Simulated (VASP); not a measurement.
# Ta2CF2 in VASP: further runs, part 2 of 2

VASP 6.6.1.

### 3 Single point, PBE+D3(BJ)

File INCAR:

```
  ALGO = Fast
  DIPOL = 0.5 0.5 0.500
  EDIFF = 1E-6
  ENCUT = 520
  GGA = PE
  IDIPOL = 3
  ISIF = 2
  ISMEAR = 0
  IVDW = 12
  LASPH = T
  LCHARG = T
  LDIPOL = T
  LELF = T
  LREAL = F
  LVACPOTAV = T
  LVHAR = T
  LWAVE = F
  NBANDS = 28
  NELM = 100
  PREC = Accurate
  SIGMA = 0.1
```

File KPOINTS:

```
k-points
0
Gamma
  15 15 1
```

File POSCAR:

```
Ta2CF2
1.0
    2.9804344180      0.0000000000      0.0000000000
   -1.4902172090      2.5811319203      0.0000000000
    0.0000000000      0.0000000000     34.0000000000
Ta C F
2 1 2
Direct
    0.3333333333      0.6666666667      0.5395631175
    0.6666666667      0.3333333333      0.4604368825
    0.0000000000      0.0000000000      0.5000000000
    0.0000000000      0.0000000000      0.5821013375
    0.0000000000      0.0000000000      0.4178986625
```

Potentials or basis: VASP PAW PBE potentials, release 64 (Ta_pv, C, F).

Run with:

```console
$ cat potpaw_PBE.64/Ta_pv/POTCAR potpaw_PBE.64/C/POTCAR potpaw_PBE.64/F/POTCAR > POTCAR
$ mpirun -np 1 vasp_std > vasp.out
```

OUTCAR:

```text
EDIFF = 1E-6
   ENCUT = 520
   GGA = PE
   ISIF = 2
   ISMEAR = 0
   IVDW = 12
   LASPH = T
   LREAL = F
   NELM = 100
   PREC = Accurate
 IVDW          = 12

 ion  position               nearest neighbor table
   1  0.333  0.667  0.540-   3 2.18   3 2.18   3 2.18   4 2.25   4 2.25   4 2.25   2 3.19   2 3.19
                             2 3.19
   2  0.667  0.333  0.460-   3 2.18   3 2.18   3 2.18   5 2.25   5 2.25   5 2.25   1 3.19   1 3.19
                             1 3.19
   3  0.000  0.000  0.500-   1 2.18   2 2.18   1 2.18   2 2.18   2 2.18   1 2.18
   4  0.000  0.000  0.582-   1 2.25   1 2.25   1 2.25
   5  0.000  0.000  0.418-   2 2.25   2 2.25   2 2.25

  LATTYP: Found a hexagonal cell.
 ALAT       =     2.9804344180
 C/A-ratio  =    11.4077329783

  Lattice vectors:

 A1 = (   2.9804344180,   0.0000000000,   0.0000000000)
 A2 = (  -1.4902172090,   2.5811319203,   0.0000000000)
 A3 = (   0.0000000000,   0.0000000000,  34.0000000000)

Analysis of symmetry for initial positions (statically):
=====================================================================
 Subroutine PRICEL returns:
 Original cell was already a primitive cell.

 Routine SETGRP: Setting up the symmetry group for a
 hexagonal supercell.

 Subroutine GETGRP returns: Found 12 space group operations
 (whereof 12 operations were pure point group operations)
 out of a pool of 24 trial point group operations.

The static configuration has the point symmetry D_3d.

Analysis of symmetry for dynamics (positions and initial velocities):
=====================================================================
 Subroutine PRICEL returns:
 Original cell was already a primitive cell.

 Routine SETGRP: Setting up the symmetry group for a
 hexagonal supercell.

 Subroutine GETGRP returns: Found 12 space group operations
 (whereof 12 operations were pure point group operations)
 out of a pool of 24 trial point group operations.

The dynamic configuration has the point symmetry D_3d.

 Subroutine INISYM returns: Found 12 space group operations
 (whereof 12 operations are pure point group operations),
 and found     1 'primitive' translations

----------------------------------------------------------------------------------------

                                     Primitive cell

  volume of cell :     261.5584

  direct lattice vectors                    reciprocal lattice vectors
     2.980434418  0.000000000  0.000000000     0.335521558  0.193713462  0.000000000
    -1.490217209  2.581131920  0.000000000     0.000000000  0.387426924  0.000000000
     0.000000000  0.000000000 34.000000000     0.000000000  0.000000000  0.029411765

  length of vectors
     2.980434418  2.980434418 34.000000000     0.387426924  0.387426924  0.029411765

  position of ions in fractional coordinates (direct lattice)
     0.333333333  0.666666667  0.539563118
     0.666666667  0.333333333  0.460436882
     0.000000000  0.000000000  0.500000000
     0.000000000  0.000000000  0.582101337
     0.000000000  0.000000000  0.417898663

  ion indices of the primitive-cell ions
   primitive index   ion index
                 1           1
                 2           2
                 3           3
                 4           4
                 5           5

[... 56 lines left out ...]
   dimension x,y,z NGX =    24 NGY =   24 NGZ =  256
   dimension x,y,z NGXF=    48 NGYF=   48 NGZF=  512
   ions per type =               2   1   2
   NGX,Y,Z   is equivalent  to a cutoff of  13.39, 13.39, 12.52 a.u.
   NGXF,Y,Z  is equivalent  to a cutoff of  26.77, 26.77, 25.03 a.u.
 SYSTEM =  unknown system
   PREC   = accura    normal or accurate (medium, high low for compatibility)
   ISTART =      0    job   : 0-new  1-cont  2-samecut
   ICHARG =      2    charge: 1-file 2-atom 10-const
   ISPIN  =      1    spin polarized calculation?
   LNONCOLLINEAR =      F non collinear calculations
   LSORBIT =      F    spin-orbit coupling
   LASPH  =      T    aspherical Exc in radial PAW
   ENCUT  =  520.0 eV  38.22 Ry    6.18 a.u.   5.54  5.54 63.22*2*pi/ulx,y,z
   NELM   =    100;   NELMIN=  2; NELMDL= -5     # of ELM steps
   EDIFF  = 0.1E-05   stopping-criterion for ELM
   LREAL  =      F    real-space projection
   EDIFFG = 0.1E-04   stopping-criterion for IOM
   NSW    =      0    number of steps for IOM
   IBRION =     -1    ionic relax: 0-MD 1-quasi-New 2-CG
   NFREE  =      0    steps in history (QN), initial steepest desc. (CG)
   ISIF   =      2    stress and relaxation
   ISYM   =      2    0-nonsym 1-usesym 2-fastsym
   POTIM  = 0.5000    time-step for ionic-motion
   TEBEG  =    0.0;   TEEND  =   0.0 temperature during run
   PSTRESS=    0.0 pullay stress
   NELECT =      40.0000    total number of electrons
   NUPDOWN=      -1.0000    fix difference up-down
   EMIN   =  10.00;   EMAX   =-10.00  energy-range for DOS
   EFERMI =   0.00;   METHOD = LEGACY
   ISMEAR =     0;   SIGMA  =   0.10  broadening in eV -4-tet -1-fermi 0-gaus
   EFERMI_NEDOS =   21; number of points for ismear=-14 and -15
   IALGO  =     68    algorithm
   IMIX   =      4    mixing-type and parameters
     AMIX     =   0.40;   BMIX     =  1.00
     AMIX_MAG =   1.60;   BMIX_MAG =  1.00
  volume/ion in A,a.u.               =      52.31       353.02
  Fermi-wavevector in a.u.,A,eV,Ry     =   0.875465  1.654388 10.428026  0.766438
  Thomas-Fermi vector in A             =   1.995139
   LORBIT       =      0    0 simple, 1 ext, 2 COOP (PROOUT), +10 PAW based schemes
   GGA     = PE    functional components
   LHFCALC =     F    Hartree Fock is set to
   AEXX    =    0.0000 exact exchange contribution
   IVDW    =    12    specifies the selected vdW correction
   LEPSILON=     F    determine dielectric tensor
   LRPA    =     F    only Hartree local field effects (RPA)
 non-spin polarized calculation
 RMM-DIIS sequential band-by-band and
 Gauss-broadening in eV      SIGMA  =   0.10
  energy-cutoff  :      520.00
  volume of cell :      261.56
 maximum number of plane-waves:      7139
 NGX is ok and might be reduce to    24
   NGX = 11   NGY = 11   NGZ =127

 dipolmoment           0.000000      0.000000      0.000000 electrons x Angstroem

 number of electron      40.0000004 magnetization

 dipolmoment           0.000000      0.000000     -0.000000 electrons x Angstroem

 Free energy of the ion-electron system (eV)
  ---------------------------------------------------
  ext. energy  EPLUGINS =         0.00000000
  ---------------------------------------------------
  free energy    TOTEN  =       -44.22700125 eV

  energy without entropy =      -44.22267570  energy(sigma->0) =      -44.22483847

 E-fermi :  -1.4974     XC(G=0):  -2.9569

 val. band max:       -1.5319115362   @ k =   0.0667   0.0667   0.0000
 cond. band min:      -1.4285989800   @ k =   0.4667   0.0667   0.0000
 fundamental gap:      0.1033125562
 Fermi energy:        -1.4973815804

 k-point     1 :       0.0000    0.0000    0.0000
  band No.  band energies     occupation
      1     -37.7775      2.00000
      2     -37.4362      2.00000
      3     -36.8231      2.00000
      4     -36.8231      2.00000
      5     -36.7993      2.00000
      6     -36.7993      2.00000
[... 733 lines left out ...]
     27       4.0676      0.00000
     28       4.8174      0.00000

 [... further k-points ...]

------------------------ aborting loop because EDIFF is reached ----------------------------------------

 vacuum level on the upper side and lower side of the slab       (xc-potential included)        -0.104        -0.104

 Edisp (eV)   -1.15436

 E8    (eV) :    -0.5525

  FORCE on cell =-STRESS in cart. coord.  units (eV):
  Direction    XX          YY          ZZ          XY          YZ          ZX
  --------------------------------------------------------------------------------------
  -------------------------------------------------------------------------------------
  Total       0.10452     0.10452     0.33358     0.00000     0.00000    -0.00000
  in kB       0.64025     0.64025     2.04335     0.00000     0.00000    -0.00000
  external pressure =        1.11 kB  Pullay stress =        0.00 kB

 VOLUME and BASIS-vectors are now :
 -----------------------------------------------------------------------------
  energy-cutoff  :      520.00
  volume of cell :      261.56
      direct lattice vectors                 reciprocal lattice vectors
     2.980434418  0.000000000  0.000000000     0.335521558  0.193713462  0.000000000
    -1.490217209  2.581131920  0.000000000     0.000000000  0.387426924  0.000000000
     0.000000000  0.000000000 34.000000000     0.000000000  0.000000000  0.029411765

 POSITION                                       TOTAL-FORCE (eV/Angst)
 -----------------------------------------------------------------------------------
     -0.00000      1.72075     18.34515         0.000000      0.000000      0.141904
      1.49022      0.86038     15.65485        -0.000000     -0.000000     -0.141904
      0.00000      0.00000     17.00000        -0.000000      0.000000      0.000000
      0.00000      0.00000     19.79145        -0.000000      0.000000      0.010245
      0.00000      0.00000     14.20855         0.000000      0.000000     -0.010245
 -----------------------------------------------------------------------------------
    total drift:                               -0.000000      0.000000      0.000000

  FREE ENERGIE OF THE ION-ELECTRON SYSTEM (eV)
  ---------------------------------------------------
  free  energy   TOTEN  =       -45.3813621519 eV

  energy  without entropy=      -45.3770366017  energy(sigma->0) =      -45.37919938

 vacuum level on the upper side and lower side of the slab         2.374         2.374
```

Run time: 4.1 min. Hardware: 1 thread of Intel Xeon Platinum 8375C at 2.90GHz (Ice Lake), shared host; peak memory 0.49 GiB.

What came out:

```yaml
Free_energy: -45.3814 eV
Largest_force: 0.142 eV/Å
Band_gap_on_the_k_mesh: none (metal or under the smearing width)
Dispersion_energy_per_atom: -0.231 eV
Work_function_of_the_upper_face: 3.87 eV
Work_function_of_the_lower_face: 3.87 eV
```

Forces in eV/Å, atoms in the order of the input:
```
Ta   0.000  0.000  0.142
Ta   0.000  0.000 -0.142
C    0.000  0.000  0.000
F    0.000  0.000  0.010
F    0.000  0.000 -0.010
```
